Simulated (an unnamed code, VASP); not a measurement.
# TiO2 in two plane-wave programs, part 2 of 2

Aim: how closely do two programs agree when they are given the same cell, functional and k mesh? The cell is taken from a series of runs on this material, whose earlier steps may have relaxed, scaled, displaced or heated it; both programs get it as it stands.

VASP 6.6.1 and the unnamed code.

So far: The structure; VASP: zone-centre phonons, PBE.

### 3. The unnamed code: zone-centre phonons, PBE

Level of this step: the unnamed code beside VASP: Kohn-Sham DFT, plane waves, PBE (unnamed code).

The unnamed code runs on its PAW soft_1 files.

The same cell, functional and mesh now go to the unnamed code, which takes its cutoff from its data sets.

Contents of input.yaml:

```yaml
crystal:
  lattice:
    - [3.0257328798, 0.0, 0.0]
    - [-1.5128664399, 2.620361539, 0.0]
    - [0.0, 0.0, 28.7]
  atoms:
    - { symbol: Ti, position: [0.3333333333, 0.6666666667, 0.3484320557] }
    - { symbol: O, position: [0.6666666667, 0.3333333333, 0.3871855367] }
    - { symbol: O, position: [0.6666666667, 0.3333333333, 0.3096785748] }
  periodic: [true, true, false]
kpoints:
  mp_grid: { grid: [12, 12, 1] }
hamiltonian:
  xc: pbe
  pseudopotentials: { kind: paw, paw: { folder: soft_1 } }
scf:
  occupations: { method: fixed }
output:
  eigenvalues: true
phonons:
  method: dfpt
```

Run with:

```console
$ dft run input.yaml --threads 4 --pin off --max-ram 16384MiB --backend cpu --events-out ev --progress --plain --runs-dir out
```

Numbers of over 12 decimals in the logs are rounded to 6 here.

The log of the run:

```text
Warning: crystal.symmetry: narrowed to the stabiliser of the run's FFT grids — unitary ops 12 → 6. A phonons.method: dfpt run fills in the rows of the dynamical matrix that it does not solve by its symmetry operations, which is exact only for operations that map its FFT grids onto themselves: filled in by any other, the frequencies could depend on the order in which like atoms are typed, or, by more than the grids' own error, on where the crystal sits among the grids' points. Excluded: 6 operations. The run can therefore solve more perturbations, solve them on more k-points, or both, and cost more. [rest of the remark cut]
Engine: dft, aarch64-unknown-linux-gnu
Pseudopotentials: kind: paw
Pseudopotential: Ti, paw, valence charge 12, recommended cutoff 420 eV (normal), soft_1/Ti.paw
Pseudopotential: O, paw, valence charge 6, recommended cutoff 420 eV (normal), soft_1/O.paw
Functional definition: PBE
  parameter kappa = 0.804
  parameter beta = 0.066725
  exchange = pbe_x(kappa = kappa, mu = beta*pi^2/3)
  correlation = pbe_c(beta = beta)
Crystal: 3 atoms, lattice volume = 227.548 Å³
Basis set: ecut = 420 eV, 4391 PW (Γ), exchange–correlation on 48×48×384 points (8 copies of the dense FFT grid, shifted against one another)
Bands: 16, of which v1, the nominal top of the filled ones, is band 12 counted from 1 (11 counted from 0)
Symmetry: 12 space group operations
k-points: 43 of 144 (irreducible under 2 space group operations, time reversal used)
Non-local potential: Ti, projectors of the file, l = 0: 3, l = 1: 2, l = 2: 3, l = 3: 1
Non-local potential: O, projectors of the file, l = 0: 2, l = 1: 2, l = 2: 1
PAW form: soft (Blöchl's): semilocal exchange-correlation on the pseudo side does not see the compensation charge
PAW one-centre angular grid: Ti, 590 points (default); XC on 64 Gauss nodes
PAW one-centre angular grid: O, 110 points (default); XC on 64 Gauss nodes
Initial density: superposition of atomic densities (neutral atoms: chi_scale 0, normalization atom)
Initial wavefunctions: pseudopotential atomic-orbital guess
Functional: x = pbe(κ = 0.804, μ = 0.219515), c = pbe(β = 0.066725)
SCF iter   1: F=—  HF=-3641.356514 eV  |F-HF|=—  |Δ(HF+E_count)|=         —  Δρ=9.06e-2  dr2=2.21e1  ethr=3.10e-3  ⟨swp⟩=6.8  Hψ=4087  notcnv=0  defer=57
preconditioner: auto → none  [insulator: Δε(μ)=4.579 eV  Ē_g=12.302 eV  n_scr=16 (ndim 8)  ℏωp=9.8 eV  f_vac=0.797  ε∞_Penn≈1.6]
SCF iter   2: F=—  HF=-3657.585535 eV  |F-HF|=—  |Δ(HF+E_count)|=    1.62e1  Δρ=3.14e-1  dr2=2.92e2  ethr=3.10e-3  ⟨swp⟩=6.7  Hψ=3255  notcnv=0  defer=71  recentre
SCF iter   3: F=—  HF=-3638.671549 eV  |F-HF|=—  |Δ(HF+E_count)|=    1.89e1  Δρ=5.83e-2  dr2=1.02e1  ethr=3.10e-3  ⟨swp⟩=5.5  Hψ=2854  notcnv=0  defer=51
SCF iter   4: F=—  HF=-3637.048463 eV  |F-HF|=—  |Δ(HF+E_count)|=    1.62e0  Δρ=2.49e-2  dr2=1.82e0  ethr=3.10e-3  ⟨swp⟩=3.4  Hψ=1892  notcnv=0  defer=41
SCF iter   5: F=—  HF=-3636.820348 eV  |F-HF|=—  |Δ(HF+E_count)|=   2.28e-1  Δρ=1.56e-2  dr2=6.75e-1  ethr=3.10e-3  ⟨swp⟩=3.6  Hψ=1766  notcnv=0  defer=38
SCF iter   6: F=—  HF=-3636.833040 eV  |F-HF|=—  |Δ(HF+E_count)|=   1.27e-2  Δρ=1.61e-2  dr2=8.15e-1  ethr=2.81e-3  ⟨swp⟩=1.8  Hψ=1101  notcnv=0  defer=25
SCF iter   7: F=—  HF=-3636.752384 eV  |F-HF|=—  |Δ(HF+E_count)|=   8.07e-2  Δρ=9.95e-3  dr2=3.07e-1  ethr=2.81e-3  ⟨swp⟩=2.5  Hψ=973  notcnv=0  defer=60
SCF iter   8: F=—  HF=-3636.717487 eV  |F-HF|=—  |Δ(HF+E_count)|=   3.49e-2  Δρ=2.75e-3  dr2=2.12e-2  ethr=1.28e-3  ⟨swp⟩=2.3  Hψ=1083  notcnv=0  defer=24
SCF iter   9: F=—  HF=-3636.717608 eV  |F-HF|=—  |Δ(HF+E_count)|=   1.21e-4  Δρ=8.04e-4  dr2=2.31e-3  ethr=8.85e-5  ⟨swp⟩=2.7  Hψ=1352  notcnv=0  defer=85
SCF iter  10: F=—  HF=-3636.717278 eV  |F-HF|=—  |Δ(HF+E_count)|=   3.30e-4  Δρ=3.01e-4  dr2=2.03e-4  ethr=9.62e-6  ⟨swp⟩=2.4  Hψ=1076  notcnv=0  defer=82
SCF iter  11: F=—  HF=-3636.717244 eV  |F-HF|=—  |Δ(HF+E_count)|=   3.49e-5  Δρ=1.91e-4  dr2=1.02e-4  ethr=8.46e-7  ⟨swp⟩=3.8  Hψ=1614  notcnv=0  defer=85
SCF iter  12: F=—  HF=-3636.717232 eV  |F-HF|=—  |Δ(HF+E_count)|=   1.16e-5  Δρ=5.85e-5  dr2=1.10e-5  ethr=4.26e-7  ⟨swp⟩=2.2  Hψ=821  notcnv=0  defer=73
SCF iter  13: F=—  HF=-3636.717229 eV  |F-HF|=—  |Δ(HF+E_count)|=   3.12e-6  Δρ=1.42e-5  dr2=4.77e-7  ethr=4.59e-8  ⟨swp⟩=2.8  Hψ=1130  notcnv=0  defer=66
SCF iter  14: F=—  HF=-3636.717300 eV  |F-HF|=—  |Δ(HF+E_count)|=   7.13e-5  Δρ=1.67e-6  dr2=3.81e-9  ethr=1.99e-9  ⟨swp⟩=3.3  Hψ=1456  notcnv=0  defer=64
SCF iter  15: F=—  HF=-3636.717300 eV  |F-HF|=—  |Δ(HF+E_count)|=  3.61e-10  Δρ=8.01e-7  dr2=1.08e-9  ethr=1.59e-11  ⟨swp⟩=4.0  Hψ=1721  notcnv=0  defer=64
SCF iter  16: F=-3636.717300 eV  HF=-3636.717300 eV  |F-HF|=7.28e-12  |Δ(HF+E_count)|=  1.51e-10  Δρ=1.12e-7  dr2=2.38e-11  ethr=1.00e-12  ⟨swp⟩=13.9  Hψ=6898  notcnv=0
SCF 1 converged in 16 iterations: F = -3636.717300 eV  dr2 = 2.38e-11
  greatest PAW one-centre occupation: 0.999 electrons in one spin orbital (limit 2), on the Ti atom at site 0 (counted from 0), in its partial waves of l = 0
DFPT response loops at Γ: preconditioner auto → none (the input reference at scf.mixing.eps_inf says where Resta's filter doesn't serve); β = 0.50; Broyden in place of MSR1
SCF converged after 16 iterations
Free energy (F): -3636.717300 eV
Harris-Foulkes:  -3636.717300 eV  (|F-HF|=7.28e-12)
Internal energy: -3636.717300 eV  (E = F + TS)
E sigma→0 (E₀):  -3636.717300 eV
Fermi energy:    -8.140524 eV
--- Per-component energies (eV) ---
  E_band       = -609.200675
  E_kinetic    = 609.213856
  E_local      = -41878.955343  (includes V_loc(G=0)·N_el)
  E_nonlocal   = 161.489046
  E_hartree    = 20539.928334
  E_xc         = -258.222847
  E_vxc        = -326.552359  (∫ρ·V_xc dr)
  E_paw        = -1363.453456  (= ΣΔE_a)
  E_vpaw       = -254.254479  (= ΣTr[D̂ρ^β])
  E_aug_tail   = 0.001378  (compensation charges beyond the density's cutoff)
  E_ewald      = 18553.281733
  E_smearing   = -0.000000  (= −TS)
  E_closure    = -0.000000  (closes the sum)
  Σ components = -3636.717300   (vs F -3636.717300, Δ=0.00e0)
--- Band table (eV; the first three rows and the last of 43) ---
  k-point 0: bands = [... 8 lower, -11.3224, -9.9790, -9.9790, -8.2870, -5.4789, -4.7362, -4.7362, -4.5100]
  k-point 1: bands = [... 8 lower, -11.2503, -10.0934, -10.0676, -8.2346, -5.6801, -4.7972, -4.6293, -4.5512]
  k-point 2: bands = [... 8 lower, -11.0496, -10.3723, -10.2928, -8.1627, -6.1379, -4.8557, -4.6619, -4.3965]
  k-point 42: bands = [... 8 lower, -11.3058, -10.6750, -10.2391, -8.3247, -7.2672, -5.5156, -4.4895, -4.4236]
--- Phonons (Γ-DFPT): 6 representative perturbations + reference, on 43 of 144 k-points (Σ response iterations 28) ---
  ASR residual: 2.400e-4 → 0.000e0 eV/Å²; symmetrization residual: 3.813e-6 eV/Å²
  The last average, over the group as it would stand without the narrowing to the FFT grids, took up to 2.584e-6 eV/Å² of the zone centre's force constants
  ASR residual per site (eV/Å²): 4.70e-5 2.40e-4 1.10e-4
  Γ frequencies (cm⁻¹): -381.32 -381.32 0.00 0.00 0.00 318.83 318.83 515.36 703.74
  non-analytic LO–TO correction: not included (Born effective charges unavailable; polar crystals: no LO–TO splitting at Γ)
```

Wall time 55 s (4 threads of Arm Neoverse N1, shared host); peak memory 0.95 GiB.

### 4. Comparison

Known differences besides the potentials themselves: fixed occupations in the unnamed code, narrow Gaussian smearing in VASP; the unnamed code cuts the interaction across the vacuum, VASP repeats the sheet without a dipole correction; the cutoff is 420 eV in the unnamed code and 600 eV in VASP. Total energies have different zeros and are not compared.

Compared:

```csv
quantity,unnamed code,VASP,difference
"optical mode 1 to 2 (imaginary, printed as negative) (cm⁻¹)",-381.3,-379.3,-2.1
optical mode 3 to 4 (cm⁻¹),318.8,325.6,-2.08 %
optical mode 5 (cm⁻¹),515.4,511.2,+0.82 %
optical mode 6 (cm⁻¹),703.7,703.4,+0.05 %
```

Modes are paired by rising frequency, not by their patterns, so a pair may set unlike modes beside each other; they are those without the splitting of longitudinal modes. Where the cell holds vacuum, a pressure given here is an average over it and none of the material.

### 5. Outcome

```json
{
  "r.m.s. difference of the optical zone-centre modes, each program's sorted by frequency (zone-centre phonons, PBE)": "4.4 cm⁻¹",
  "difference in optical mode 3 to 4 (zone-centre phonons, PBE)": "-2.1 %"
}
```

The r.m.s. difference of the optical zone-centre modes, each program's sorted by frequency is 4.4 cm⁻¹ (zone-centre phonons, PBE). Among the rows given in per cent, the largest difference of the zone-centre phonons, PBE pair is in optical mode 3 to 4, -2.1 %. How closely two codes agree says nothing of how well the functional describes the real material.

[Lines on the potential files, build, host, timing and source positions are cut from VASP's logs without a mark.]

[Logs are printed without paths, hosts, clocks, repeated set-up lines and the standing remarks that a program may print on its own settings, such as how far it seeks lower states.]

[Hosts, paths, dates, database ids (printed as entryN), source tags and the programs' standing remarks are cut or masked in the printed files.]

[VASP runs that did not converge can be left out without a line of their own.]
